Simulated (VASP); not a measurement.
# BeAu with LDA: from relaxation to properties, part 3 of 5

Aim: relax BeAu, then compute properties on the relaxed cell. The start is a cell from a database of measured crystal structures.

VASP 6.6.1; LDA; plane waves and PAW (Be, Au).

So far. Step 3 (Second relaxation): It ends with a largest force of 0.004 eV/Å and a pressure of -0.09 GPa. The volume moved by under 0.01 %: the run met its threshold at the first step. Step 4 (Density, ELF and potential (LDA)): In this run the pressure is -0.10 GPa, small enough to go on. The relaxed cell has a = 4.626 Å (conventional setting).

The database entry behind the starting cell is an old determination (1947), so it need not match the best structure at ambient conditions.

### Step 5. Bands along the symmetry lines (LDA)

The mesh alone shows little of the dispersion and can miss band extrema, so KPOINTS_OPT adds a path through the symmetry points after the self-consistent cycle.

INCAR reads:

```
SYSTEM = BeAu
PREC = Accurate
ENCUT = 400
EDIFF = 1E-06
NELM = 100
ISMEAR = 1
SIGMA = 0.2
LREAL = .FALSE.
ALGO = Normal
GGA = CA
NBANDS = 46
LASPH = .TRUE.
LORBIT = 11
LWAVE = .FALSE.
LCHARG = .FALSE.
KPAR = 4
```

POSCAR reads:

```
BeAu
1.0
    4.6257473036      0.0000000000      0.0000000000
    0.0000000000      4.6257473036      0.0000000000
    0.0000000000      0.0000000000      4.6257473036
Be Au
4 4
Direct
    0.8454358348      0.8454358348      0.8454358348
    0.6545641652      0.1545641652      0.3454358348
    0.3454358348      0.6545641652      0.1545641652
    0.1545641652      0.3454358348      0.6545641652
    0.1529723067      0.1529723067      0.1529723067
    0.3470276933      0.8470276933      0.6529723067
    0.6529723067      0.3470276933      0.8470276933
    0.8470276933      0.6529723067      0.3470276933
```

KPOINTS reads:

```
Automatic mesh
0
Gamma
5 5 5
0 0 0
```

KPOINTS_OPT reads:

```
Line mode
12
Line-mode
Reciprocal
  0.00000000   0.00000000   0.00000000 GAMMA
  0.00000000   0.50000000   0.00000000 X

  0.00000000   0.50000000   0.00000000 X
  0.50000000   0.50000000   0.00000000 M

  0.50000000   0.50000000   0.00000000 M
  0.00000000   0.00000000   0.00000000 GAMMA

  0.00000000   0.00000000   0.00000000 GAMMA
  0.50000000   0.50000000   0.50000000 R

  0.50000000   0.50000000   0.50000000 R
  0.00000000   0.50000000   0.00000000 X

  0.50000000   0.50000000   0.00000000 M
  0.50000000   0.50000000   0.50000000 R
```

Potentials, in the order of the species: Be and Au (LDA family, release 64).

On the command line:

```sh
mpirun -np 4 vasp_std
```

The program printed:

```text
[... set-up lines as in an earlier step ...]
 entering main loop
       N       E                     dE             d eps       ncg     rms          rms(c)
DAV:   1     0.236493409562E+03    0.23649E+03   -0.20888E+04  1012   0.866E+02
DAV:   2    -0.337166533192E+02   -0.27021E+03   -0.25411E+03  1114   0.224E+02
DAV:   3    -0.417701920028E+02   -0.80535E+01   -0.79645E+01  1210   0.376E+01
DAV:   4    -0.418117368693E+02   -0.41545E-01   -0.41527E-01  1090   0.277E+00
DAV:   5    -0.418120953976E+02   -0.35853E-03   -0.35853E-03  1128   0.277E-01    0.226E+01
DAV:   6    -0.364181426375E+02    0.53940E+01   -0.12481E+01  1054   0.237E+01    0.124E+01
DAV:   7    -0.362935364670E+02    0.12461E+00   -0.61233E-01  1108   0.385E+00    0.641E+00
DAV:   8    -0.362212867169E+02    0.72250E-01   -0.17924E-02  1104   0.530E-01    0.687E-01
DAV:   9    -0.362190779237E+02    0.22088E-02   -0.23122E-03  1154   0.321E-01    0.104E-01
DAV:  10    -0.362191172220E+02   -0.39298E-04   -0.14577E-04  1108   0.481E-02    0.688E-02
DAV:  11    -0.362191088618E+02    0.83603E-05   -0.83850E-06  1124   0.181E-02    0.495E-03
DAV:  12    -0.362191087776E+02    0.84175E-07   -0.85755E-07   644   0.371E-03
   1 F= -.36219109E+02 E0= -.36215225E+02  d E =-.116518E-01
 Start KPOINTS_OPT (optional k-point list driver)
k-point batch [1-11\72]
       N       E                     dE             ncg
DAV:   1     0.530800253618E+04    0.55968E+03     1012
DAV:   2     0.236602504075E+04   -0.29420E+04     1138
DAV:   3     0.228534478425E+04   -0.80680E+02     1166
DAV:   4     0.228481022552E+04   -0.53456E+00     1098
DAV:   5     0.228480352122E+04   -0.67043E-02     1136
DAV:   6     0.228480342122E+04   -0.99999E-04     1126
DAV:   7     0.228480341969E+04   -0.15220E-05      922
DAV:   8     0.228480341958E+04   -0.11051E-06      692
[...]
k-point batch [67-72\72]
       N       E                     dE             ncg
DAV:   1     0.969554570227E+04   -0.60331E+04      552
DAV:   2     0.807496724300E+04   -0.16206E+04      616
DAV:   3     0.803305610721E+04   -0.41911E+02      658
DAV:   4     0.803276680152E+04   -0.28931E+00      622
DAV:   5     0.803276297807E+04   -0.38235E-02      630
DAV:   6     0.803276291859E+04   -0.59481E-04      626
DAV:   7     0.803276291762E+04   -0.97383E-06      548
```

Run time: 21 s. Hardware: 4 MPI ranks of AMD EPYC 9R45, shared host; peak memory 0.67 GiB.

Parts of OUTCAR (step 5):

```text
   k-points           NKPTS =     11   k-points in BZ     NKDIM =     11   number of bands    NBANDS=     46

   NELECT =      52.0000    total number of electrons

 E-fermi :   9.2146

 k-point     6 :      -0.2000    0.4000    0.0000
  band No.  band energies     occupation
    ...
     22       5.7117      2.00000
     23       6.2004      2.00000
     24       7.3930      2.00000
     25       8.5422      2.00002
     26       9.1670      1.39062
     27      10.5017     -0.00000
     28      11.0150     -0.00000
     29      12.6427     -0.00000
     30      13.2025     -0.00000
     31      13.7737      0.00000
    ...

  Total       -0.0601897     -0.0601897     -0.0601897     -0.0000000      0.0000000      0.0000000
  in kB       -0.9742870     -0.9742870     -0.9742870     -0.0000000      0.0000000      0.0000000
  external PRESSURE =      -0.9742870 kB  Pullay stress =       0.0000000 kB

 POSITION                                       TOTAL-FORCE (eV/Angst)
 -----------------------------------------------------------------------------------
      3.91077      3.91077      3.91077        -0.001883     -0.001883     -0.001883
      3.02785      0.71497      1.59790         0.001883      0.001883     -0.001883
      1.59790      3.02785      0.71497        -0.001883      0.001883      0.001883
      0.71497      1.59790      3.02785         0.001883     -0.001883      0.001883
      0.70761      0.70761      0.70761         0.002185      0.002185      0.002185
      1.60526      3.91814      3.02048        -0.002185     -0.002185      0.002185
      3.02048      1.60526      3.91814         0.002185     -0.002185     -0.002185
      3.91814      3.02048      1.60526        -0.002185      0.002185     -0.002185
 -----------------------------------------------------------------------------------
    total drift:                                0.000000      0.000000     -0.000000

  FREE ENERGIE OF THE ION-ELECTRON SYSTEM (eV)
  ---------------------------------------------------
  free  energy   TOTEN  =       -36.2191087776 eV

  energy  without entropy=      -36.2074570120  energy(sigma->0) =      -36.21522486

[... 14 parts as in an earlier step ...]

[... 2 further parts left out ...]
```

Spin-orbit coupling is off here; with elements this heavy it splits and shifts levels by tenths of an eV or more.

Numbers from this step:

```yaml
bands: 46
pressure: -0.09743 GPa
```

Electronic bands along the path, in eV, zero at the Fermi level; # counts the bands kept:

| point | #23 | #24 | #25 | #26 | #27 | #28 | #29 | #30 |
| --- | --- | --- | --- | --- | --- | --- | --- | --- |
| Γ | -2.33 | -2.33 | -0.34 | -0.34 | -0.34 | 4.46 | 4.46 | 4.79 |
| 0.55 of the way | -2.15 | -1.71 | -0.65 | -0.57 | 1.57 | 2.71 | 3.23 | 3.35 |
| X | -1.87 | -1.87 | -0.42 | -0.42 | 1.13 | 1.13 | 3.07 | 3.07 |
| 0.55 of the way | -2.83 | -2.83 | -0.01 | -0.01 | 1.33 | 1.33 | 3.94 | 3.94 |
| M | -3.54 | -3.54 | 0.32 | 0.32 | 1.26 | 1.26 | 3.67 | 3.67 |
| 0.55 of the way | -3.18 | -1.54 | -0.80 | -0.23 | 1.77 | 2.84 | 3.02 | 3.68 |
| Γ | -2.33 | -2.33 | -0.34 | -0.34 | -0.34 | 4.46 | 4.46 | 4.79 |
| 0.45 of the way | -3.05 | -3.04 | -0.50 | -0.29 | 0.71 | 2.94 | 3.24 | 4.03 |
| R | -3.49 | -3.49 | -1.65 | -1.65 | -1.65 | -1.65 | 6.98 | 6.98 |
| 0.45 of the way | -2.74 | -2.74 | -1.80 | -1.80 | 0.90 | 0.90 | 4.98 | 4.98 |
| X | -1.87 | -1.87 | -0.42 | -0.42 | 1.13 | 1.13 | 3.07 | 3.07 |
| jump to M | -3.54 | -3.54 | 0.32 | 0.32 | 1.26 | 1.26 | 3.67 | 3.67 |
| 0.45 of the way | -3.69 | -3.69 | -1.07 | -1.07 | 0.12 | 0.12 | 5.28 | 5.28 |
| R | -3.49 | -3.49 | -1.65 | -1.65 | -1.65 | -1.65 | 6.98 | 6.98 |

Of the projections kept (Be, Au), the largest for each band there; the rest of the weight can lie on other orbitals:

| point | #23 | #24 | #25 | #26 | #27 | #28 | #29 | #30 |
| --- | --- | --- | --- | --- | --- | --- | --- | --- |
| Γ | Au 0.87 | Au 0.87 | Au 0.76 | Au 0.76 | Au 0.76 | Be 0.50 | Be 0.50 | Au 0.51 |
| X | Au 0.64 | Au 0.64 | Au 0.76 | Au 0.76 | Au 0.80 | Au 0.80 | Au 0.64 | Au 0.64 |
| M | Au 0.96 | Au 0.96 | Au 0.66 | Au 0.66 | Au 0.63 | Au 0.63 | Au 0.73 | Au 0.73 |
| Γ | Au 0.87 | Au 0.87 | Au 0.76 | Au 0.76 | Au 0.76 | Be 0.50 | Be 0.50 | Au 0.51 |
| R | Au 0.90 | Au 0.90 | Au 0.84 | Au 0.84 | Au 0.84 | Au 0.84 | Be 0.83 | Be 0.83 |
| X | Au 0.64 | Au 0.64 | Au 0.76 | Au 0.76 | Au 0.80 | Au 0.80 | Au 0.64 | Au 0.64 |

There is no gap at this level.

### Step 6. Density of states (LDA)

Here the states are counted by energy and projected on the atoms. The mesh is finer than in the run before.

Changes to INCAR since step 5:

```diff
@@ -5,3 +5,3 @@
 NELM = 100
-ISMEAR = 1
+ISMEAR = -5
 SIGMA = 0.2
@@ -16 +16,2 @@
 KPAR = 4
+NEDOS = 2001
```

POSCAR is that of step 5.

KPOINTS reads:

```
Automatic mesh
0
Gamma
7 7 7
0 0 0
```

On the command line:

```sh
mpirun -np 4 vasp_std
```

The program printed:

```text
[... set-up lines as in an earlier step ...]
 entering main loop
       N       E                     dE             d eps       ncg     rms          rms(c)
DAV:   1     0.231444457095E+03    0.23144E+03   -0.20739E+04  2208   0.862E+02
DAV:   2    -0.340164606238E+02   -0.26546E+03   -0.24930E+03  2462   0.220E+02
DAV:   3    -0.417719452989E+02   -0.77555E+01   -0.76685E+01  2610   0.369E+01
DAV:   4    -0.418119814707E+02   -0.40036E-01   -0.40013E-01  2442   0.272E+00
DAV:   5    -0.418123260425E+02   -0.34457E-03   -0.34449E-03  2450   0.273E-01    0.226E+01
DAV:   6    -0.364164544028E+02    0.53959E+01   -0.12545E+01  2310   0.238E+01    0.123E+01
DAV:   7    -0.362885656820E+02    0.12789E+00   -0.61935E-01  2424   0.387E+00    0.636E+00
DAV:   8    -0.362162767399E+02    0.72289E-01   -0.17851E-02  2372   0.526E-01    0.712E-01
DAV:   9    -0.362146308324E+02    0.16459E-02   -0.21761E-03  2510   0.312E-01    0.104E-01
DAV:  10    -0.362146829830E+02   -0.52151E-04   -0.14424E-04  2444   0.481E-02    0.689E-02
DAV:  11    -0.362146457742E+02    0.37209E-04   -0.64178E-06  2448   0.155E-02    0.463E-03
DAV:  12    -0.362146461388E+02   -0.36459E-06   -0.80476E-07  1392   0.351E-03
   1 F= -.36214646E+02 E0= -.36214646E+02  d E =0.000000E+00
 -----------------------------------------------------------------------------
|                                                                             |
|           W    W    AA    RRRRR   N    N  II  N    N   GGGG   !!!           |
|           W    W   A  A   R    R  NN   N  II  NN   N  G    G  !!!           |
|           W    W  A    A  R    R  N N  N  II  N N  N  G       !!!           |
|           W WW W  AAAAAA  RRRRR   N  N N  II  N  N N  G  GGG   !            |
|           WW  WW  A    A  R   R   N   NN  II  N   NN  G    G                |
|           W    W  A    A  R    R  N    N  II  N    N   GGGG   !!!           |
|                                                                             |
|     Tetrahedron method does not include variations of the Fermi             |
|     occupations, so forces and stress will be inaccurate. We suggest        |
|     using a different smearing scheme ISMEAR = 1 or 2 for metals in         |
|     relaxations.                                                            |
|                                                                             |
 -----------------------------------------------------------------------------
```

It took 9.8 s on 4 MPI ranks; peak memory 0.67 GiB.

From OUTCAR (step 6):

```text
   k-points           NKPTS =     24   k-points in BZ     NKDIM =     24   number of bands    NBANDS=     46

   NELECT =      52.0000    total number of electrons

 E-fermi :   9.1726

 k-point     1 :       0.0000    0.0000    0.0000
  band No.  band energies     occupation
    ...
     22       6.8853      2.00000
     23       6.8853      2.00000
     24       6.8853      2.00000
     25       8.8701      1.99488
     26       8.8701      2.10281
     27       8.8701      0.18998
     28      13.6765      0.00000
     29      13.6765      0.00000
     30      14.0076      0.00000
     31      14.0076      0.00000
    ...

  Total       -0.1902554     -0.1902554     -0.1902554     -0.0000000      0.0000000      0.0000000
  in kB       -3.0796534     -3.0796534     -3.0796534     -0.0000000      0.0000000      0.0000000
  external PRESSURE =      -3.0796534 kB  Pullay stress =       0.0000000 kB

 POSITION                                       TOTAL-FORCE (eV/Angst)
 -----------------------------------------------------------------------------------
      3.91077      3.91077      3.91077        -0.002750     -0.002750     -0.002750
      3.02785      0.71497      1.59790         0.002750      0.002750     -0.002750
      1.59790      3.02785      0.71497        -0.002750      0.002750      0.002750
      0.71497      1.59790      3.02785         0.002750     -0.002750      0.002750
      0.70761      0.70761      0.70761        -0.012382     -0.012382     -0.012382
      1.60526      3.91814      3.02048         0.012382      0.012382     -0.012382
      3.02048      1.60526      3.91814        -0.012382      0.012382      0.012382
      3.91814      3.02048      1.60526         0.012382     -0.012382      0.012382
 -----------------------------------------------------------------------------------
    total drift:                                0.000000      0.000000     -0.000000

  FREE ENERGIE OF THE ION-ELECTRON SYSTEM (eV)
  ---------------------------------------------------
  free  energy   TOTEN  =       -36.2146461388 eV

  energy  without entropy=      -36.2146461388  energy(sigma->0) =      -36.21464614

[... 7 parts as in an earlier step ...]

[... 9 further parts left out ...]
```

With tetrahedra the forces and stress of a metal are not exact derivatives of the energy.

Numbers from this step:

```yaml
irreducible_k_points: 24
free_energy_toten: -36.21 eV
fermi_energy: 9.173 eV
pressure: -0.3080 GPa
dos_at_the_fermi_level: 2.111 states/eV/cell
```

The density of states has structure finer than the step of the table below, so its rows give means over 0.5 eV, whole bins alone (the curve runs from -12.0 to 5.56 eV). Peaks (eV: height): total -7.57: 22.7, -6.35: 15.6, -6.06: 15.5, -5.26: 18.1; Au d -7.50: 14.0, -6.35: 11.9, -5.26: 14.5, -4.40: 12.2; Au p -7.57: 0.551, -0.72: 0.701, -0.14: 0.606, 4.91: 0.533; Be p -7.50: 0.698, -5.26: 0.586, 3.97: 0.623, 4.91: 1.18; Au s -8.44: 1.22, -7.50: 1.03, -7.07: 0.835, 4.91: 0.638.

States under -12.0 eV and over 5.6 eV are left out. Density of states against energy, zero at the Fermi level; means over each step; values in states/eV/cell:

| energy (eV) | total | Au d | Au p | Be p | Au s | Be s |
| --- | --- | --- | --- | --- | --- | --- |
| -11.5 | 0 | 0 | 0 | 0 | 0 | 0 |
| -11.0 | 0.0358 | 0 | 1.7e-4 | 1.1e-4 | 0.0153 | 0.00631 |
| -10.5 | 0.387 | 0.00194 | 0.00545 | 0.00433 | 0.160 | 0.0652 |
| -10.0 | 0.650 | 0.0122 | 0.0166 | 0.0144 | 0.257 | 0.101 |
| -9.5 | 1.14 | 0.0499 | 0.0393 | 0.0376 | 0.426 | 0.160 |
| -9.0 | 1.14 | 0.113 | 0.0416 | 0.0538 | 0.397 | 0.129 |
| -8.5 | 2.57 | 0.519 | 0.0964 | 0.150 | 0.756 | 0.216 |
| -8.0 | 1.83 | 0.581 | 0.0607 | 0.107 | 0.423 | 0.125 |
| -7.5 | 8.34 | 5.06 | 0.188 | 0.267 | 0.397 | 0.614 |
| -7.0 | 9.14 | 6.17 | 0.210 | 0.330 | 0.463 | 0.316 |
| -6.5 | 12.6 | 9.75 | 0.301 | 0.367 | 0.226 | 0.166 |
| -6.0 | 10.3 | 7.78 | 0.359 | 0.330 | 0.119 | 0.170 |
| -5.5 | 6.74 | 5.25 | 0.208 | 0.242 | 0.100 | 0.0562 |
| -5.0 | 9.88 | 8.16 | 0.236 | 0.264 | 0.109 | 0.0547 |
| -4.5 | 9.61 | 8.08 | 0.208 | 0.231 | 0.118 | 0.0642 |
| -4.0 | 8.71 | 7.41 | 0.207 | 0.183 | 0.108 | 0.0676 |
| -3.5 | 6.11 | 4.84 | 0.221 | 0.182 | 0.193 | 0.0671 |
| -3.0 | 2.74 | 1.59 | 0.236 | 0.167 | 0.187 | 0.0764 |
| -2.5 | 1.95 | 0.872 | 0.239 | 0.175 | 0.160 | 0.0644 |
| -2.0 | 2.22 | 0.830 | 0.320 | 0.268 | 0.179 | 0.0695 |
| -1.5 | 1.97 | 0.644 | 0.326 | 0.261 | 0.137 | 0.0728 |
| -1.0 | 2.22 | 0.607 | 0.423 | 0.325 | 0.142 | 0.0881 |
| -0.5 | 2.72 | 0.679 | 0.560 | 0.410 | 0.157 | 0.109 |
| 0.0 | 1.84 | 0.435 | 0.409 | 0.284 | 0.0844 | 0.0758 |
| 0.5 | 0.591 | 0.200 | 0.0873 | 0.0982 | 0.0232 | 0.0290 |
| 1.0 | 1.55 | 0.455 | 0.239 | 0.296 | 0.0817 | 0.0526 |
| 1.5 | 2.34 | 0.631 | 0.367 | 0.457 | 0.163 | 0.0751 |
| 2.0 | 1.24 | 0.333 | 0.187 | 0.237 | 0.0998 | 0.0492 |
| 2.5 | 1.26 | 0.329 | 0.165 | 0.221 | 0.169 | 0.0538 |
| 3.0 | 0.903 | 0.237 | 0.0967 | 0.158 | 0.123 | 0.0517 |
| 3.5 | 2.24 | 0.533 | 0.241 | 0.407 | 0.293 | 0.144 |
| 4.0 | 3.00 | 0.641 | 0.310 | 0.547 | 0.383 | 0.240 |
| 4.5 | 3.77 | 0.687 | 0.365 | 0.709 | 0.431 | 0.432 |
| 5.0 | 4.08 | 0.641 | 0.374 | 0.852 | 0.440 | 0.491 |

The finer mesh and the other smearing move the Fermi level by -0.04 eV from the 5×5×5 run, a small shift, which tests the Fermi level alone. Of the states within 0.3 eV of the Fermi level, the largest shares in the PAW spheres are Au d 24 %, Au p 22 % and Be p 15 %. The rest lies in smaller channels or between the spheres.

(Part 3 of 5 ends here.)

[Lines on the potential files, build, host, timing and source positions are cut from VASP's logs without a mark.]

[Logs are printed without paths, hosts, clocks, repeated set-up lines and the standing remarks that a program may print on its own settings, such as how far it seeks lower states.]

[Hosts, paths, dates, database ids (printed as entryN), source tags and the programs' standing remarks are cut or masked in the printed files.]

[A measured line is paired with the nearest computed mode of its activity, which favours agreement.]

[In band tables of VASP the shares of atoms and orbitals are scaled to a sum of 1 inside the atoms' spheres.]
